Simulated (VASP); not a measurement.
Method: PBE GGA, VASP's PBE PAW potentials (set 64) (plane waves; VASP).

VASP ran on this input.

### INCAR
```
LREAL = F   ! projection in real space or not
PREC = Accurate
LASPH = T   ! aspherical one-centre terms
NSW = 40
ENCUT = 520
SYSTEM = C
LCHARG = F
EDIFFG = -0.01   ! ionic stop
ISMEAR = 0
EDIFF = 1E-6
ISIF = 3
ALGO = Normal
SIGMA = 0.05   ! width (eV)
IBRION = 2   ! conjugate gradients
GGA = PE   ! PBE
NELM = 100
LWAVE = F
```

**KPOINTS**
```
K-points
0
Gamma
 9 9 9
0 0 0
```

File POSCAR:
```
C
1
    0.0000000000     1.8191700000     1.8191700000
    1.8191700000     0.0000000000     1.8191700000
    1.8191700000     1.8191700000     0.0000000000
C
2
Direct
 -0.0192395433   0.0192395433   0.0467246052
  0.2500000000   0.2500000000   0.2500000000
```

POTCAR, in this order: C (PBE.64 set). Program: vasp_std.

What VASP printed:

File OSZICAR:
```
       N       E                     dE             d eps       ncg     rms          rms(c)
DAV:   1    -0.309455725922E+00   -0.30946E+00   -0.48038E+03  6208   0.949E+02
DAV:   2    -0.182928068975E+02   -0.17983E+02   -0.17186E+02  9144   0.109E+02
DAV:   3    -0.184120804506E+02   -0.11927E+00   -0.11927E+00  6400   0.116E+01
DAV:   4    -0.184122538563E+02   -0.17341E-03   -0.17341E-03  8608   0.467E-01
DAV:   5    -0.184122539190E+02   -0.62744E-07   -0.62745E-07  6256   0.584E-03    0.521E+00
DAV:   6    -0.180029339054E+02    0.40932E+00   -0.32001E-01  6360   0.450E+00    0.312E+00
DAV:   7    -0.178657343369E+02    0.13720E+00   -0.35669E-01  7320   0.486E+00    0.687E-01
DAV:   8    -0.178669333075E+02   -0.11990E-02   -0.20515E-03  6288   0.520E-01    0.439E-02
DAV:   9    -0.178669598893E+02   -0.26582E-04   -0.11974E-04  8800   0.997E-02    0.283E-02
DAV:  10    -0.178669740197E+02   -0.14130E-04   -0.14650E-05  6096   0.436E-02    0.508E-03
DAV:  11    -0.178669738680E+02    0.15162E-06   -0.15117E-07  5024   0.432E-03
   1 F= -.17866974E+02 E0= -.17866974E+02  d E =-.178670E+02
       N       E                     dE             d eps       ncg     rms          rms(c)
DAV:   1    -0.170328157634E+02    0.83416E+00   -0.19801E+02  5848   0.138E+02    0.334E+00
DAV:   2    -0.170532306880E+02   -0.20415E-01   -0.20266E+00  8688   0.156E+01    0.172E+00
DAV:   3    -0.169981528793E+02    0.55078E-01   -0.12792E-01  6568   0.316E+00    0.349E-01
DAV:   4    -0.169985424377E+02   -0.38956E-03   -0.87781E-03  7952   0.945E-01    0.139E-01
DAV:   5    -0.169985636629E+02   -0.21225E-04   -0.41859E-04  6208   0.206E-01    0.280E-02
DAV:   6    -0.169985637870E+02   -0.12407E-06   -0.26092E-05  7760   0.517E-02    0.958E-03
DAV:   7    -0.169985640329E+02   -0.24594E-06   -0.75500E-07  4744   0.105E-02
   2 F= -.16998564E+02 E0= -.16998519E+02  d E =0.868410E+00
       N       E                     dE             d eps       ncg     rms          rms(c)
DAV:   1    -0.181719388530E+02   -0.11734E+01   -0.95113E+01  6224   0.916E+01    0.173E+00
DAV:   2    -0.181912365248E+02   -0.19298E-01   -0.64468E-01  7896   0.881E+00    0.121E+00
DAV:   3    -0.181686573656E+02    0.22579E-01   -0.64857E-02  6840   0.234E+00    0.113E-01
DAV:   4    -0.181686879758E+02   -0.30610E-04   -0.24142E-03  6000   0.529E-01    0.928E-02
DAV:   5    -0.181686862092E+02    0.17665E-05   -0.48961E-05  8528   0.860E-02    0.155E-02
DAV:   6    -0.181686861630E+02    0.46273E-07   -0.20535E-06  6408   0.158E-02
   3 F= -.18168686E+02 E0= -.18168686E+02  d E =-.301712E+00
       N       E                     dE             d eps       ncg     rms          rms(c)
DAV:   1    -0.181708550845E+02   -0.21689E-02   -0.22244E-01  5864   0.463E+00    0.885E-02
DAV:   2    -0.181708862081E+02   -0.31124E-04   -0.14237E-03  8112   0.415E-01    0.528E-02
DAV:   3    -0.181708455564E+02    0.40652E-04   -0.13510E-04  6640   0.110E-01    0.528E-03
DAV:   4    -0.181708456407E+02   -0.84305E-07   -0.63178E-06  6240   0.271E-02
   4 F= -.18170846E+02 E0= -.18170846E+02  d E =-.303872E+00
       N       E                     dE             d eps       ncg     rms          rms(c)
DAV:   1    -0.181709006080E+02   -0.55052E-04   -0.10235E-02  5864   0.990E-01    0.186E-02
DAV:   2    -0.181709018699E+02   -0.12618E-05   -0.64583E-05  8088   0.883E-02    0.112E-02
DAV:   3    -0.181708998556E+02    0.20142E-05   -0.62254E-06  6640   0.235E-02    0.110E-03
DAV:   4    -0.181708998493E+02    0.63299E-08   -0.28800E-07  3064   0.585E-03
   5 F= -.18170900E+02 E0= -.18170900E+02  d E =-.303926E+00
       N       E                     dE             d eps       ncg     rms          rms(c)
DAV:   1    -0.181615372624E+02    0.93626E-02   -0.52557E+00  5976   0.229E+01    0.871E-01
DAV:   2    -0.181542910025E+02    0.72463E-02   -0.55211E-02  6856   0.245E+00    0.507E-01
DAV:   3    -0.181494098877E+02    0.48811E-02   -0.12302E-02  7024   0.980E-01    0.659E-02
DAV:   4    -0.181494110122E+02   -0.11245E-05   -0.28536E-04  5992   0.184E-01    0.523E-02
DAV:   5    -0.181494065365E+02    0.44757E-05   -0.65626E-06  8664   0.295E-02    0.107E-02
DAV:   6    -0.181494068752E+02   -0.33869E-06   -0.26809E-07  3080   0.619E-03
   6 F= -.18149407E+02 E0= -.18149407E+02  d E =0.214930E-01
       N       E                     dE             d eps       ncg     rms          rms(c)
DAV:   1    -0.181896304811E+02   -0.40224E-01   -0.18824E+00  6080   0.135E+01    0.498E-01
DAV:   2    -0.181874040100E+02    0.22265E-02   -0.19084E-02  6712   0.144E+00    0.305E-01
DAV:   3    -0.181857109465E+02    0.16931E-02   -0.45448E-03  7072   0.590E-01    0.478E-02
DAV:   4    -0.181856989184E+02    0.12028E-04   -0.11214E-04  6256   0.113E-01    0.291E-02
DAV:   5    -0.181856954687E+02    0.34497E-05   -0.25195E-06  7648   0.195E-02    0.376E-03
DAV:   6    -0.181856953831E+02    0.85627E-07   -0.68662E-08  3080   0.274E-03
   7 F= -.18185695E+02 E0= -.18185695E+02  d E =-.147955E-01
       N       E                     dE             d eps       ncg     rms          rms(c)
DAV:   1    -0.181852528063E+02    0.44266E-03   -0.31705E-01  5936   0.559E+00    0.177E-01
DAV:   2    -0.181850296891E+02    0.22312E-03   -0.28001E-03  7216   0.553E-01    0.106E-01
DAV:   3    -0.181848330792E+02    0.19661E-03   -0.52572E-04  6952   0.202E-01    0.157E-02
DAV:   4    -0.181848325159E+02    0.56321E-06   -0.12282E-05  6120   0.381E-02    0.102E-02
DAV:   5    -0.181848326494E+02   -0.13341E-06   -0.33981E-07  3824   0.701E-03
   8 F= -.18184833E+02 E0= -.18184833E+02  d E =0.862734E-03
       N       E                     dE             d eps       ncg     rms          rms(c)
DAV:   1    -0.181868494197E+02   -0.20169E-02   -0.10457E-01  5952   0.319E+00    0.101E-01
DAV:   2    -0.181867764716E+02    0.72948E-04   -0.90984E-04  7200   0.315E-01    0.609E-02
DAV:   3    -0.181867098295E+02    0.66642E-04   -0.17644E-04  6928   0.116E-01    0.960E-03
DAV:   4    -0.181867093932E+02    0.43631E-06   -0.42468E-06  6080   0.222E-02
   9 F= -.18186709E+02 E0= -.18186709E+02  d E =-.101401E-02
       N       E                     dE             d eps       ncg     rms          rms(c)
DAV:   1    -0.181867279385E+02   -0.18109E-04   -0.42026E-03  6128   0.648E-01    0.264E-02
DAV:   2    -0.181867203780E+02    0.75605E-05   -0.38534E-05  7024   0.648E-02    0.157E-02
DAV:   3    -0.181867160791E+02    0.42989E-05   -0.11293E-05  7112   0.293E-02    0.259E-03
DAV:   4    -0.181867160860E+02   -0.68282E-08   -0.18657E-07  3104   0.486E-03
  10 F= -.18186716E+02 E0= -.18186716E+02  d E =-.669282E-05
       N       E                     dE             d eps       ncg     rms          rms(c)
DAV:   1    -0.181867387579E+02   -0.22679E-04   -0.90733E-04  6120   0.301E-01    0.122E-02
DAV:   2    -0.181867369249E+02    0.18331E-05   -0.82369E-06  7024   0.300E-02    0.726E-03
DAV:   3    -0.181867357483E+02    0.11766E-05   -0.24307E-06  6368   0.136E-02    0.120E-03
DAV:   4    -0.181867357339E+02    0.14444E-07   -0.42218E-08  2920   0.228E-03
  11 F= -.18186736E+02 E0= -.18186736E+02  d E =-.263407E-04
```

File OUTCAR:
```
------------------------ aborting loop because EDIFF is reached ----------------------------------------
  FORCE on cell =-STRESS in cart. coord.  units (eV):
  Direction    XX          YY          ZZ          XY          YZ          ZX
  --------------------------------------------------------------------------------------
  Total        0.0032514     -0.0027308     -0.0037059     -0.0059266      0.0013459      0.0004969
  in kB        0.4568071     -0.3836692     -0.5206612     -0.8326569      0.1890937      0.0698157
  external PRESSURE =      -0.1491744 kB  Pullay stress =       0.0000000 kB
  volume of cell :       11.40
      direct lattice vectors                 reciprocal lattice vectors
     0.000113897  1.786529061  1.786556438    -0.279911200  0.279892143  0.279866016
     1.786383295  0.000098121  1.786573574     0.279915061 -0.279882913  0.279860779
     1.786522372  1.786685794 -0.000041785     0.279871274  0.279843281 -0.279856835
 POSITION                                       TOTAL-FORCE (eV/Angst)
 -----------------------------------------------------------------------------------
      0.05903      1.81107      1.78649         0.000024      0.001087      0.005311
      0.95218      0.91790      0.89334        -0.000024     -0.001087     -0.005311
 -----------------------------------------------------------------------------------
    total drift:                               -0.000004      0.000007     -0.000000
  FREE ENERGIE OF THE ION-ELECTRON SYSTEM (eV)
  ---------------------------------------------------
  free  energy   TOTEN  =       -18.1867357339 eV

  energy  without entropy=      -18.1867357339  energy(sigma->0) =      -18.18673573

 reached required accuracy - stopping structural energy minimisation
```
(Selected blocks of OUTCAR.)

### CONTCAR
```
C
   1.00000000000000
     0.0001138968771293    1.7865290607621278    1.7865564375884591
     1.7863832954912193    0.0000981213633329    1.7865735744864915
     1.7865223716083902    1.7866857937624845   -0.0000417851082577
  C
     2
Direct
     0.9903578198157547    0.0096049101103533    0.0233761200632129
     0.2404026368842423    0.2596346331896498    0.2733484851367850
```

Energy and stress use the plane-wave basis of the starting cell.

The compound is C in the diamond structure. In the starting cell atoms are displaced from their ideal sites. This run relaxes it. The displaced start keeps only inversion symmetry, which doesn't restrict how the two atoms move against each other or how the cell changes shape.
